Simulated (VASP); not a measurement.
# SF₄: self-consistent run

SF₄, molecule in box, 5 atoms in the cell. PBE; PAW potentials F, S (PBE set).

The cell is changed on purpose: last atom moved by 0.05 Å along z.

What the run is for: forces.

## Input

INCAR:
```
ALGO     = Normal         # electronic algorithm
EDIFF    = 1E-6           # SCF threshold, eV
EFERMI   = MIDGAP       
ENCUT    = 720            # plane-wave cutoff, eV
GGA      = PE             # functional
GGA_COMPAT= False        
ISIF     = 0              # what is computed and relaxed
ISMEAR   = 0              # smearing method
LASPH    = True           # aspherical terms in the spheres
LCHARG   = False          # write CHGCAR
LREAL    = False          # projectors in reciprocal space
LWAVE    = False          # write WAVECAR
NBANDS   = 43             # bands
NELM     = 120            # most SCF steps
PREC     = Accurate       # precision mode
SIGMA    = 0.03           # smearing width, eV
```

KPOINTS:
```
k-points
0
Gamma
  1 1 1
```

POSCAR:
```
SF4
1.0
   12.0000000000      0.0000000000      0.0000000000
    0.0000000000     11.0000000000      0.0000000000
    0.0000000000      0.0000000000     12.0000000000
F S
4 1
Direct
    0.4502916700      0.4510636400      0.5874583300
    0.6251166700      0.4297909100      0.5306750000
    0.3770500000      0.4647636400      0.4182083300
    0.5304416700      0.5740272700      0.4428000000
    0.5023916700      0.4393000000      0.4736416700
```

Commands:
```
cat potpaw_PBE.64/F/POTCAR potpaw_PBE.64/S/POTCAR > POTCAR
mpirun -np 1 vasp_gam > vasp.out
```

## Result

- Gap on the mesh (eV): 5.356
- Fermi level (eV): -5.209

Levels at the zone centre (eV from the valence top there):

| 1 | 2 | 3 |
|---|---|---|
| -1.527 | 0.000 | 5.356 |

The largest force is 3.215 eV/A.

VASP 6.6.1 took 217 s on 1 core (Intel Xeon 6975P-C (Granite Rapids)), a shared host.
